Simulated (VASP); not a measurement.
Level of theory: PBEsol GGA, VASP's PBE PAW potentials (set 64) (plane waves; VASP).

VASP ran on this input.

KPOINTS:
```
Regular mesh
0
G
6 6 3
```

### POSCAR
```
PbO
1
    3.9184627820     0.0000000000     0.0000000000
   -1.9592313910     3.3934878824     0.0000000000
   -0.0000000000     0.0000000000     6.3259593131
Pb O
2 2
Direct
  0.3333330000   0.6666670000   0.0002359814
  0.6666670000   0.3333330000   0.5002359814
  0.3333330000   0.6666670000   0.3747640186
  0.6666670000   0.3333330000   0.8747640186
```

### INCAR
```
SYSTEM=PbO
PREC=Accurate; ENCUT=520; LREAL=.False.
LASPH=.True.
EDIFF=1E-6; NELM=100; ALGO=Normal
LMAXMIX=4
ISMEAR=0; SIGMA=0.05
GGA=PS
IBRION=2; NSW=60; ISIF=3
EDIFFG=-0.02
LWAVE=.False.; LCHARG=.False.
```

POTCAR, in this order: Pb_d O (PBE.64 set). Program: vasp_std.

What VASP printed:

**OUTCAR**
```
 ion  position               nearest neighbor table
   1  0.333  0.667  0.000-   3 2.37   4 2.40   4 2.40   4 2.40   2 3.89   2 3.89   2 3.89   2 3.89
                             2 3.89   2 3.89
   2  0.667  0.333  0.500-   4 2.37   3 2.40   3 2.40   3 2.40   1 3.89   1 3.89   1 3.89   1 3.89
                             1 3.89   1 3.89
   3  0.333  0.667  0.375-   1 2.37   2 2.40   2 2.40   2 2.40
   4  0.667  0.333  0.875-   2 2.37   1 2.40   1 2.40   1 2.40
  LATTYP: Found a hexagonal cell.
 ALAT       =     3.9184627820
 C/A-ratio  =     1.6143982130
 Subroutine PRICEL returns:
 Original cell was already a primitive cell.
 Subroutine GETGRP returns: Found 12 space group operations
The static configuration has the point symmetry C_3v.
 The point group associated with its full space group is C_6v.
The dynamic configuration has the point symmetry C_3v.
 Subroutine INISYM returns: Found 12 space group operations
 Subroutine IBZKPT returns following result:
 Found     14 irreducible k-points:

 Following reciprocal coordinates:
            Coordinates               Weight
  0.000000  0.000000  0.000000      1.000000
  0.166667 -0.000000  0.000000      6.000000
  0.333333 -0.000000  0.000000      6.000000
...
```

### OSZICAR
```
...
  10 F= -.22114566E+02 E0= -.22114566E+02  d E =-.286637E-01
       N       E                     dE             d eps       ncg     rms          rms(c)
DAV:   1    -0.221342022228E+02   -0.19637E-01   -0.17042E+00   696   0.106E+01    0.742E-01
DAV:   2    -0.221234876234E+02    0.10715E-01   -0.73181E-02  1024   0.292E+00    0.461E-01
DAV:   3    -0.221146814012E+02    0.88062E-02   -0.14956E-02   984   0.172E+00    0.358E-02
DAV:   4    -0.221149224127E+02   -0.24101E-03   -0.27485E-03   752   0.502E-01    0.223E-02
DAV:   5    -0.221149233320E+02   -0.91928E-06   -0.65224E-05   976   0.100E-01    0.113E-02
DAV:   6    -0.221149242825E+02   -0.95056E-06   -0.10724E-05   960   0.324E-02    0.335E-03
DAV:   7    -0.221149244125E+02   -0.13003E-06   -0.97827E-07   472   0.103E-02
  11 F= -.22114924E+02 E0= -.22114924E+02  d E =-.290225E-01
       N       E                     dE             d eps       ncg     rms          rms(c)
DAV:   1    -0.221155918522E+02   -0.66757E-03   -0.45397E-02   672   0.165E+00    0.960E-02
DAV:   2    -0.221155025922E+02    0.89260E-04   -0.20338E-03  1016   0.497E-01    0.585E-02
DAV:   3    -0.221153686376E+02    0.13395E-03   -0.20616E-04  1024   0.199E-01    0.836E-03
DAV:   4    -0.221153694874E+02   -0.84982E-06   -0.39179E-05   928   0.545E-02    0.270E-03
DAV:   5    -0.221153695867E+02   -0.99319E-07   -0.94468E-07   512   0.120E-02
  12 F= -.22115370E+02 E0= -.22115370E+02  d E =-.445174E-03
       N       E                     dE             d eps       ncg     rms          rms(c)
DAV:   1    -0.221186416068E+02   -0.32721E-02   -0.40826E-01   672   0.493E+00    0.288E-01
DAV:   2    -0.221178405543E+02    0.80105E-03   -0.18319E-02  1024   0.147E+00    0.175E-01
DAV:   3    -0.221166314826E+02    0.12091E-02   -0.18563E-03  1000   0.595E-01    0.242E-02
DAV:   4    -0.221166407590E+02   -0.92763E-05   -0.35115E-04   936   0.167E-01    0.779E-03
DAV:   5    -0.221166416234E+02   -0.86443E-06   -0.93049E-06   736   0.363E-02
  13 F= -.22116642E+02 E0= -.22116642E+02  d E =-.171721E-02
       N       E                     dE             d eps       ncg     rms          rms(c)
DAV:   1    -0.221269376589E+02   -0.10297E-01   -0.16337E+00   672   0.986E+00    0.578E-01
DAV:   2    -0.221237277435E+02    0.32099E-02   -0.73460E-02  1016   0.288E+00    0.352E-01
DAV:   3    -0.221188417258E+02    0.48860E-02   -0.73436E-03  1016   0.118E+00    0.482E-02
DAV:   4    -0.221188806603E+02   -0.38935E-04   -0.14339E-03   896   0.347E-01    0.157E-02
DAV:   5    -0.221188843074E+02   -0.36471E-05   -0.41973E-05   824   0.744E-02    0.666E-03
DAV:   6    -0.221188850925E+02   -0.78503E-06   -0.32597E-06   632   0.210E-02
  14 F= -.22118885E+02 E0= -.22118885E+02  d E =-.396068E-02
       N       E                     dE             d eps       ncg     rms          rms(c)
DAV:   1    -0.221545623410E+02   -0.35678E-01   -0.65432E+00   672   0.197E+01    0.116E+00
DAV:   2    -0.221417719881E+02    0.12790E-01   -0.29591E-01  1016   0.561E+00    0.709E-01
DAV:   3    -0.221218803222E+02    0.19892E-01   -0.29168E-02  1000   0.226E+00    0.102E-01
DAV:   4    -0.221219990599E+02   -0.11874E-03   -0.59073E-03   928   0.741E-01    0.358E-02
DAV:   5    -0.221220084160E+02   -0.93561E-05   -0.21332E-04   760   0.149E-01    0.222E-02
DAV:   6    -0.221220138005E+02   -0.53844E-05   -0.41638E-05   848   0.847E-02    0.757E-03
DAV:   7    -0.221220131670E+02    0.63343E-06   -0.85013E-06   792   0.231E-02
  15 F= -.22122013E+02 E0= -.22122013E+02  d E =-.708875E-02
       N       E                     dE             d eps       ncg     rms          rms(c)
DAV:   1    -0.222543479297E+02   -0.13233E+00   -0.26262E+01   672   0.394E+01    0.235E+00
DAV:   2    -0.222033714286E+02    0.50977E-01   -0.12040E+00  1024   0.111E+01    0.144E+00
DAV:   3    -0.221216514824E+02    0.81720E-01   -0.12256E-01  1000   0.435E+00    0.262E-01
DAV:   4    -0.221213862909E+02    0.26519E-03   -0.27623E-02   928   0.163E+00    0.857E-02
DAV:   5    -0.221214297468E+02   -0.43456E-04   -0.15254E-03   744   0.362E-01    0.506E-02
DAV:   6    -0.221214574318E+02   -0.27685E-04   -0.28584E-04   832   0.169E-01    0.248E-02
DAV:   7    -0.221214517245E+02    0.57074E-05   -0.64569E-05   992   0.630E-02    0.518E-03
DAV:   8    -0.221214524372E+02   -0.71279E-06   -0.75371E-06   888   0.392E-02
  16 F= -.22121452E+02 E0= -.22121452E+02  d E =-.652802E-02
       N       E                     dE             d eps       ncg     rms          rms(c)
DAV:   1    -0.221709202792E+02   -0.49469E-01   -0.81698E+00   760   0.224E+01    0.129E+00
DAV:   2    -0.221475325726E+02    0.23388E-01   -0.30404E-01  1008   0.569E+00    0.781E-01
DAV:   3    -0.221225184907E+02    0.25014E-01   -0.40161E-02  1000   0.260E+00    0.105E-01
DAV:   4    -0.221227374214E+02   -0.21893E-03   -0.69992E-03   904   0.769E-01    0.439E-02
DAV:   5    -0.221227260451E+02    0.11376E-04   -0.28620E-04   912   0.202E-01    0.241E-02
DAV:   6    -0.221227298137E+02   -0.37687E-05   -0.77361E-05  1008   0.112E-01    0.974E-03
DAV:   7    -0.221227294975E+02    0.31623E-06   -0.22761E-05  1016   0.563E-02    0.456E-03
DAV:   8    -0.221227297112E+02   -0.21377E-06   -0.26187E-06   560   0.127E-02
  17 F= -.22122730E+02 E0= -.22122730E+02  d E =-.780530E-02
       N       E                     dE             d eps       ncg     rms          rms(c)
DAV:   1    -0.221290366179E+02   -0.63071E-02   -0.78464E-01   896   0.748E+00    0.340E-01
DAV:   2    -0.221277981007E+02    0.12385E-02   -0.22350E-02   760   0.139E+00    0.112E-01
DAV:   3    -0.221274426186E+02    0.35548E-03   -0.18866E-03  1056   0.677E-01    0.534E-02
DAV:   4    -0.221273811237E+02    0.61495E-04   -0.45909E-04   984   0.274E-01    0.155E-02
DAV:   5    -0.221273831985E+02   -0.20748E-05   -0.29764E-05   944   0.549E-02    0.717E-03
DAV:   6    -0.221273842321E+02   -0.10336E-05   -0.51664E-06   640   0.324E-02    0.280E-03
DAV:   7    -0.221273844430E+02   -0.21093E-06   -0.17326E-06   440   0.189E-02
  18 F= -.22127384E+02 E0= -.22127384E+02  d E =-.465473E-02
       N       E                     dE             d eps       ncg     rms          rms(c)
DAV:   1    -0.221529009022E+02   -0.25517E-01   -0.69850E+00   888   0.218E+01    0.103E+00
DAV:   2    -0.221419714036E+02    0.10929E-01   -0.21083E-01   760   0.418E+00    0.346E-01
DAV:   3    -0.221387079788E+02    0.32634E-02   -0.18088E-02  1064   0.203E+00    0.164E-01
DAV:   4    -0.221381149010E+02    0.59308E-03   -0.42406E-03   984   0.832E-01    0.474E-02
DAV:   5    -0.221381225647E+02   -0.76637E-05   -0.28230E-04   896   0.164E-01    0.221E-02
DAV:   6    -0.221381247879E+02   -0.22232E-05   -0.57207E-05   992   0.964E-02    0.853E-03
DAV:   7    -0.221381251771E+02   -0.38920E-06   -0.13703E-05  1024   0.394E-02    0.251E-03
DAV:   8    -0.221381250701E+02    0.10699E-06   -0.83217E-07   472   0.947E-03
  19 F= -.22138125E+02 E0= -.22138125E+02  d E =-.153954E-01
       N       E                     dE             d eps       ncg     rms          rms(c)
DAV:   1    -0.222028199845E+02   -0.64695E-01   -0.27500E+01   872   0.419E+01    0.210E+00
DAV:   2    -0.221635364326E+02    0.39284E-01   -0.94025E-01   776   0.851E+00    0.729E-01
DAV:   3    -0.221497907224E+02    0.13746E-01   -0.79178E-02  1064   0.405E+00    0.341E-01
DAV:   4    -0.221472179454E+02    0.25728E-02   -0.17593E-02   992   0.171E+00    0.984E-02
DAV:   5    -0.221472355826E+02   -0.17637E-04   -0.12680E-03   872   0.341E-01    0.458E-02
DAV:   6    -0.221472373490E+02   -0.17664E-05   -0.24837E-04  1008   0.193E-01    0.179E-02
DAV:   7    -0.221472382384E+02   -0.88938E-06   -0.58315E-05  1024   0.804E-02    0.487E-03
DAV:   8    -0.221472381820E+02    0.56406E-07   -0.41791E-06   744   0.191E-02
  20 F= -.22147238E+02 E0= -.22147238E+02  d E =-.245085E-01
```

OUTCAR:
```
------------------------ aborting loop because EDIFF is reached ----------------------------------------
  FORCE on cell =-STRESS in cart. coord.  units (eV):
  Direction    XX          YY          ZZ          XY          YZ          ZX
  --------------------------------------------------------------------------------------
  Total        0.0505401      0.0505401     -0.0524930     -0.0000000     -0.0000000      0.0000000
  in kB        0.9677016      0.9677013     -1.0050944     -0.0000000     -0.0000000      0.0000000
  external PRESSURE =       0.3101028 kB  Pullay stress =       0.0000000 kB
  volume of cell :       83.68
      direct lattice vectors                 reciprocal lattice vectors
     4.181464130  0.000000000  0.000000000     0.239150682  0.138073731  0.000000000
    -2.090732065  3.621253645 -0.000000000    -0.000000000  0.276147461  0.000000000
    -0.000000000 -0.000000000  5.526090464    -0.000000000  0.000000000  0.180959759
 POSITION                                       TOTAL-FORCE (eV/Angst)
 -----------------------------------------------------------------------------------
     -0.00000      2.41417      5.38886         0.000000     -0.000000     -0.013998
      2.09073      1.20708      2.62581        -0.000000      0.000000     -0.013998
     -0.00000      2.41417      2.20951         0.000000     -0.000000      0.013998
      2.09073      1.20708      4.97256        -0.000000     -0.000000      0.013998
 -----------------------------------------------------------------------------------
    total drift:                               -0.003074      0.001775     -0.000092
  FREE ENERGIE OF THE ION-ELECTRON SYSTEM (eV)
  ---------------------------------------------------
  free  energy   TOTEN  =       -22.1472381820 eV

  energy  without entropy=      -22.1472381820  energy(sigma->0) =      -22.14723818

 reached required accuracy - stopping structural energy minimisation
```
(Selected blocks of OUTCAR.)

CONTCAR:
```
PbO
   1.00000000000000
     4.1814641299121114    0.0000000000000000    0.0000000000000000
    -2.0907320649560557    3.6212536449273243   -0.0000000000000000
    -0.0000000000000000   -0.0000000000000000    5.5260904638937136
  Pb              O
     2     2
Direct
     0.3333330000000032    0.6666669999999968    0.9751668482230051
     0.6666669999999968    0.3333330000000032    0.4751668482230050
     0.3333330000000032    0.6666669999999968    0.3998331517769950
     0.6666669999999968    0.3333330000000032    0.8998331517769949
```

The structure was generated: PbO was put into the wurtzite type (P6_3mc), which need not be its known phase. This run relaxes it. Symmetry was kept, so distortions that lower it aren't found. The start is the result of an earlier pass.
